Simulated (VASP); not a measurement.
# Si5P3 in VASP: a series of runs

Si5P3 is run at these levels: PBE; tasks: single point.

Everything below comes from runs of VASP 6.6.1. Logs are shortened: lines on timing, memory, paths and dates and some standing lists are left out, and cuts for length are marked.

### Step 1. The cell of the first run

The cell holds a disordered packing, 16 atoms: a = 6.216 Å, b = 6.143 Å, c = 6.064 Å, α = 89.46°, β = 90.21°, γ = 89.37°.

### Step 2. Single point, PBE

INCAR

```
  PREC = Accurate
  ENCUT = 520
  EDIFF = 1E-6
  ISMEAR = -1
  SIGMA = 0.1723
  LREAL = Auto
  LASPH = T
  NELM = 80
  ALGO = Normal
  ISIF = 2
  LWAVE = F
  LCHARG = T
  GGA = PE
  LELF = T
  LVHAR = T
  NBANDS = 49
  ISYM = 0
```

KPOINTS

```
Automatic mesh
0
Gamma
  1 1 1
  0.25 0.25 0.25
```

POSCAR

```
Si5P3
1.0
    6.2157380000      0.0340420000     -0.0111490000
    0.0340420000      6.1431130000      0.0288260000
   -0.0111490000      0.0288260000      6.0640340000
Si P
10 6
Direct
   -0.1698313914      0.9334277688      0.5320939099
    0.1500859318      0.6443024450      0.3283857983
    0.0879205145      0.8774993121      0.8047102689
    0.4257056874      0.6096749353      0.7185910737
    0.7967070704      0.5505534663      0.5773032000
    0.2339454373      0.2833095974      0.6342246061
    0.6001604931      0.3936446252      0.2704128950
    0.3784508501      0.5727231078      0.0478043217
    0.0949671668      1.2395214121      0.2595582981
    0.5825831573      0.1945149636      0.6527892375
    0.9399511822      0.9046120096      0.1947334349
    0.9302599496      0.2657266250      0.8237496083
    0.8568376639      0.5174178529      1.0716087337
    0.3757445681      0.8840007510      0.5034481948
    0.6834936622      0.8635883114      0.8745898315
    0.4435184207      0.1362092282      0.0600175427
```

Potentials or basis: VASP PAW PBE potentials, release 64 (Si, P).

The run is started by

```
cat potpaw_PBE.64/Si/POTCAR potpaw_PBE.64/P/POTCAR > POTCAR
mpirun -np 1 vasp_std > vasp.out
```

OUTCAR:

```text
PREC = Accurate
   ENCUT = 520
   EDIFF = 1E-6
   ISMEAR = -1
   LREAL = Auto
   LASPH = T
   NELM = 80
   ISIF = 2
   GGA = PE
   ISYM = 0

 ion  position               nearest neighbor table
   1  0.830  0.933  0.532-  11 2.17  15 2.31   3 2.32  10 2.34   5 2.38  12 2.79  14 2.85   2 2.94
                             9 3.00
   2  0.150  0.644  0.328-  11 2.20   8 2.26  14 2.31  13 2.53   9 2.55   5 2.73   6 2.92   4 2.92
                             1 2.94
   3  0.088  0.877  0.805-   1 2.32  11 2.55  15 2.55  14 2.56  12 2.57   4 2.71   6 2.85   8 2.97
                             5 3.05
   4  0.426  0.610  0.719-   8 2.03  14 2.14   6 2.40  15 2.44   5 2.49   3 2.71  10 2.75   2 2.92

   5  0.797  0.551  0.577-   1 2.38  12 2.43   7 2.43   4 2.49  10 2.61   2 2.73  15 2.74  13 3.02
                             3 3.05
   6  0.234  0.283  0.634-  12 2.22  10 2.23   4 2.40   9 2.45  14 2.72   3 2.85   2 2.92  16 3.01

   7  0.600  0.394  0.270-  13 2.14   8 2.20  16 2.27   5 2.43  10 2.61
   8  0.378  0.573  0.048-   4 2.03   7 2.20   2 2.26  16 2.71  15 2.82   3 2.97  13 2.99   9 3.00

   9  0.095  0.240  0.260-  11 2.32   6 2.45  13 2.51   2 2.55  16 2.56  12 2.83   8 3.00   1 3.00

  10  0.583  0.195  0.653-   6 2.23   1 2.34  12 2.44  14 2.49  15 2.50   5 2.61   7 2.61  16 2.64
                             4 2.75
  11  0.940  0.905  0.195-   1 2.17   2 2.20   9 2.32  15 2.52   3 2.55  13 2.56
  12  0.930  0.266  0.824-  13 2.21   6 2.22   5 2.43  10 2.44   3 2.57   1 2.79   9 2.83  15 2.94

  13  0.857  0.517  0.072-   7 2.14  12 2.21   9 2.51   2 2.53  11 2.56  15 2.65   8 2.99   5 3.02

  14  0.376  0.884  0.503-   4 2.14   2 2.31  10 2.49   3 2.56   6 2.72   1 2.85  15 2.95
  15  0.683  0.864  0.875-   1 2.31   4 2.44  10 2.50  16 2.51  11 2.52   3 2.55  13 2.65   5 2.74
                             8 2.82  12 2.94  14 2.95
  16  0.444  0.136  0.060-   7 2.27  15 2.51   9 2.56  10 2.64   8 2.71   6 3.01

IMPORTANT INFORMATION: All symmetrisations will be switched off!
NOSYMM: (Re-)initialisation of all symmetry stuff for point group C_1.

----------------------------------------------------------------------------------------

                                     Primitive cell

  volume of cell :     231.5360

  direct lattice vectors                    reciprocal lattice vectors
     6.215738000  0.034042000 -0.011149000     0.160887371 -0.000892964  0.000300043
     0.034042000  6.143113000  0.028826000    -0.000892964  0.162792505 -0.000775492
    -0.011149000  0.028826000  6.064034000     0.000300043 -0.000775492  0.164910965

  length of vectors
     6.215841218  6.143274951  6.064112762     0.160890128  0.162796801  0.164913061

  position of ions in fractional coordinates (direct lattice)
     0.830168609  0.933427769  0.532093910
     0.150085932  0.644302445  0.328385798
     0.087920514  0.877499312  0.804710269
     0.425705687  0.609674935  0.718591074
     0.796707070  0.550553466  0.577303200
     0.233945437  0.283309597  0.634224606
[... 8 lines left out ...]
     0.683493662  0.863588311  0.874589832
     0.443518421  0.136209228  0.060017543

  ion indices of the primitive-cell ions
   primitive index   ion index
                 1           1
                 2           2
                 3           3
                 4           4
                 5           5
                 6           6
[... 8 lines left out ...]
                15          15
                16          16

----------------------------------------------------------------------------------------

 KPOINTS: Automatic mesh

Automatic generation of k-mesh.
 Grid dimensions read from file:
 generate k-points for:    1    1    1

 Generating k-lattice:

  Cartesian coordinates                     Fractional coordinates (reciprocal lattice)
     0.160887371 -0.000892964  0.000300043     1.000000000 -0.000000000  0.000000000
    -0.000892964  0.162792505 -0.000775492    -0.000000000  1.000000000  0.000000000
     0.000300043 -0.000775492  0.164910965    -0.000000000  0.000000000  1.000000000

  Length of vectors
     0.160890128  0.162796801  0.164913061

  Shift w.r.t. Gamma in fractional coordinates (k-lattice)
     0.250000000  0.250000000  0.250000000

 Subroutine IBZKPT returns following result:
 ===========================================

 Found      1 irreducible k-points:

 Following reciprocal coordinates:
            Coordinates               Weight
  0.250000  0.250000  0.250000      2.000000
   k-points           NKPTS =      1   k-points in BZ     NKDIM =      1   number of bands    NBANDS=     49
   number of dos      NEDOS =    301   number of ions     NIONS =     16
   total plane-waves  NPLWV = 110592
   dimension x,y,z NGX =    48 NGY =   48 NGZ =   48
   dimension x,y,z NGXF=    96 NGYF=   96 NGZF=   96
   ions per type =              10   6
   NGX,Y,Z   is equivalent  to a cutoff of  12.84, 12.99, 13.16 a.u.
   NGXF,Y,Z  is equivalent  to a cutoff of  25.68, 25.98, 26.32 a.u.
 SYSTEM =  unknown system
   PREC   = accura    normal or accurate (medium, high low for compatibility)
   ISTART =      0    job   : 0-new  1-cont  2-samecut
   ICHARG =      2    charge: 1-file 2-atom 10-const
   ISPIN  =      1    spin polarized calculation?
   LNONCOLLINEAR =      F non collinear calculations
   LSORBIT =      F    spin-orbit coupling
   LASPH  =      T    aspherical Exc in radial PAW
   ENCUT  =  520.0 eV  38.22 Ry    6.18 a.u.  11.56 11.42 11.28*2*pi/ulx,y,z
   NELM   =     80;   NELMIN=  2; NELMDL= -5     # of ELM steps
   EDIFF  = 0.1E-05   stopping-criterion for ELM
   LREAL  =      T    real-space projection
   EDIFFG = 0.1E-04   stopping-criterion for IOM
   NSW    =      0    number of steps for IOM
   IBRION =     -1    ionic relax: 0-MD 1-quasi-New 2-CG
   NFREE  =      0    steps in history (QN), initial steepest desc. (CG)
   ISIF   =      2    stress and relaxation
   ISYM   =      0    0-nonsym 1-usesym 2-fastsym
   POTIM  = 0.5000    time-step for ionic-motion
   TEBEG  =    0.0;   TEEND  =   0.0 temperature during run
   PSTRESS=    0.0 pullay stress
   NELECT =      70.0000    total number of electrons
   NUPDOWN=      -1.0000    fix difference up-down
   EMIN   =  10.00;   EMAX   =-10.00  energy-range for DOS
   EFERMI =   0.00;   METHOD = LEGACY
   ISMEAR =    -1;   SIGMA  =   0.17  broadening in eV -4-tet -1-fermi 0-gaus
   EFERMI_NEDOS =   21; number of points for ismear=-14 and -15
   IALGO  =     38    algorithm
   IMIX   =      4    mixing-type and parameters
     AMIX     =   0.40;   BMIX     =  1.00
     AMIX_MAG =   1.60;   BMIX_MAG =  1.00
  volume/ion in A,a.u.               =      14.47        97.66
  Fermi-wavevector in a.u.,A,eV,Ry     =   1.098756  2.076348 16.425841  1.207265
  Thomas-Fermi vector in A             =   2.235139
   LORBIT       =      0    0 simple, 1 ext, 2 COOP (PROOUT), +10 PAW based schemes
   GGA     = PE    functional components
   LHFCALC =     F    Hartree Fock is set to
   AEXX    =    0.0000 exact exchange contribution
   IVDW    =     0    specifies the selected vdW correction
   LEPSILON=     F    determine dielectric tensor
   LRPA    =     F    only Hartree local field effects (RPA)
 non-spin polarized calculation
  energy-cutoff  :      520.00
  volume of cell :      231.54
 maximum number of plane-waves:      6236
 NGX is ok and might be reduce to    48
   NGX = 23   NGY = 23   NGZ = 23

 number of electron      70.0000000 magnetization

 Free energy of the ion-electron system (eV)
  ---------------------------------------------------
  ext. energy  EPLUGINS =         0.00000000
  ---------------------------------------------------
  free energy    TOTEN  =       -78.93861871 eV

  energy without entropy =      -78.53176686  energy(sigma->0) =      -78.73519278

 E-fermi :   9.7005     XC(G=0): -11.1130

 val. band max:        9.4592006394   @ k =   0.2500   0.2500   0.2500
 cond. band min:       9.9690283336   @ k =   0.2500   0.2500   0.2500
 fundamental gap:      0.5098276941
 Fermi energy:         9.7005462324

 k-point     1 :       0.2500    0.2500    0.2500
  band No.  band energies     occupation
      1      -5.4038      2.00000
      2      -4.2009      2.00000
      3      -3.6944      2.00000
      4      -2.8296      2.00000
      5      -2.0411      2.00000
      6      -1.8251      2.00000
[... 39 lines left out ...]
     46      12.9733      0.00000
     47      13.1768      0.00000
 [bands above 47 left out]

------------------------ aborting loop because EDIFF is reached ----------------------------------------

  FORCE on cell =-STRESS in cart. coord.  units (eV):
  Direction    XX          YY          ZZ          XY          YZ          ZX
  --------------------------------------------------------------------------------------
  -------------------------------------------------------------------------------------
  Total       20.8892624     19.1215582     33.0907750     12.4237095     12.3453374     13.4404711
  in kB      144.5490350    132.3169168    228.9807802     85.9692980     85.4269807     93.0050612
  external PRESSURE =     168.6155774 kB  Pullay stress =       0.0000000 kB

 VOLUME and BASIS-vectors are now :
 -----------------------------------------------------------------------------
  energy-cutoff  :      520.00
  volume of cell :      231.54
      direct lattice vectors                 reciprocal lattice vectors
     6.215738000  0.034042000 -0.011149000     0.160887371 -0.000892964  0.000300043
     0.034042000  6.143113000  0.028826000    -0.000892964  0.162792505 -0.000775492
    -0.011149000  0.028826000  6.064034000     0.000300043 -0.000775492  0.164910965

 POSITION                                       TOTAL-FORCE (eV/Angst)
 -----------------------------------------------------------------------------------
      5.18595      5.77775      3.24429         0.023484      0.766001     -0.277954
      0.95117      3.97260      2.00824        -0.581095     -0.055166      1.181484
      0.56739      5.41677      4.90411         0.592195      0.371978      0.260659
      2.65882      3.78051      4.37039         0.797341     -0.796535     -3.708681
      4.96443      3.42588      3.50777        -0.109559     -0.152624      0.309256
      1.45672      1.76665      3.85152        -1.129648      0.523799     -0.528138
[... 8 lines left out ...]
      4.26807      5.35360      5.32082        -0.182305     -1.001348      1.021152
      2.76076      0.85358      0.36293        -1.157564      0.446715      0.256550
 -----------------------------------------------------------------------------------
    total drift:                               -0.003838      0.003455      0.001879

  FREE ENERGIE OF THE ION-ELECTRON SYSTEM (eV)
  ---------------------------------------------------
  free  energy   TOTEN  =       -78.9386187112 eV

  energy  without entropy=      -78.5317668573  energy(sigma->0) =      -78.73519278
```

Run time: 27 s. Hardware: 1 thread of Intel Xeon Platinum 8259CL at 2.50GHz (Skylake/Cascade Lake), shared host; peak memory 0.29 GiB.

Results:

* Free energy: -78.9386 eV
* Pressure: 16.9 GPa
* Largest force: 3.876 eV/Å

Forces in eV/Å, atoms in the order of the input:
```
Si   0.023  0.766 -0.278
Si  -0.581 -0.055  1.181
Si   0.592  0.372  0.261
Si   0.797 -0.797 -3.709
Si  -0.110 -0.153  0.309
Si  -1.130  0.524 -0.528
Si   0.381 -1.394  1.735
Si  -1.130 -0.176  3.012
Si   0.199  0.096 -0.207
Si   1.136  0.296  0.097
P   -0.659  0.059 -1.399
P    0.112  0.353 -0.885
P    2.197  0.380 -0.067
P   -0.489  0.283 -0.801
P   -0.182 -1.001  1.021
P   -1.158  0.447  0.257
```

Caveat: the k points lie up to 1.04 Å⁻¹ apart; the atoms stand as in a frame of molecular dynamics.

### Step 3. Single point, PBE

INCAR

```
SYSTEM = Si5P3
PREC = Accurate
ENCUT = 520
EDIFF = 1E-7
ISMEAR = -1
SIGMA = 0.1723
LREAL = Auto
LASPH = .TRUE.
NELM = 60
ALGO = Normal
ISIF = 2
LWAVE = .FALSE.
LCHARG = .FALSE.
GGA = PE
NBANDS = 49
ISYM = 0
```

KPOINTS is that of step 2.

POSCAR

```
Si5P3
1.0
    6.2157380000      0.0340420000     -0.0111490000
    0.0340420000      6.1431130000      0.0288260000
   -0.0111490000      0.0288260000      6.0640340000
Si P
10 6
Direct
   -0.2110808320      0.9336168515      0.4417468999
    0.1964967733      0.5777518595      0.4737007522
    0.0269738552      0.9217975875      0.8887120346
    0.3452835319      0.4055543011      0.8367431742
    0.7618773718      0.5689325128      0.6681972961
    0.0408995449      0.1275015049      0.6055486547
    0.7889987338      0.3828841009      0.3384655379
    0.4532366233      0.4960120820      0.2221137103
    0.1424912535      1.2183003963      0.1180985970
    0.4072033056      0.2432698112      0.5001750343
    1.0898856039      0.8597199611      0.3087228480
    0.8292688195      0.2391077133      0.8634333183
    0.9427353601      0.6315054621      1.0028442750
    0.4586243496      0.8539976586      0.5547211421
    0.5539519265      0.7175163412      0.9460697094
    0.5003201288      0.1104020527      0.0592110169
```

Potentials or basis: VASP PAW PBE potentials, release 64 (Si, P).

The run is started by

```
cat potpaw_PBE.64/Si/POTCAR potpaw_PBE.64/P/POTCAR > POTCAR
mpirun -np 1 vasp_std > vasp.out
```

It took 26 s on 1 thread of Intel Xeon Platinum 8259CL at 2.50GHz (Skylake/Cascade Lake), shared host; peak memory 0.29 GiB.

Results (log left out):

```yaml
Free_energy: -77.1194 eV
Pressure: 17.6 GPa
Largest_force: 4.261 eV/Å
```

Forces in eV/Å, atoms in the order of the input:
```
Si  -2.227  0.716 -0.273
Si   0.102 -0.497  2.114
Si   1.242  1.674  0.529
Si   0.080  0.611  0.382
Si   0.088  0.382  0.107
Si   1.759  1.875 -2.878
Si   1.173 -1.602 -0.472
Si   0.450  0.135 -0.711
Si  -0.643  0.252  0.580
Si   0.383 -1.959  0.077
P    0.983  1.149 -2.071
P   -1.219  0.782  1.514
P   -0.898 -3.736  1.842
P   -1.362 -0.975 -0.070
P   -0.466  1.063 -1.014
P    0.556  0.129  0.345
```

Stress tensor (GPa, compression positive):
```
15.94  9.23  7.62
 9.23 17.78  2.78
 7.62  2.78 19.15
```

Levels at points of the mesh, in eV from the Fermi level:
```tsv
k point	band 31	band 32	band 33	band 34	band 35	band 36	band 37	band 38	band 39	band 40
(0.25, 0.25, 0.25)	-1.62	-1.35	-0.99	-0.69	-0.33	0.34	0.67	0.93	1.40	1.43
```

Caveat: the k points lie up to 1.04 Å⁻¹ apart; the atoms stand as in a frame of molecular dynamics.
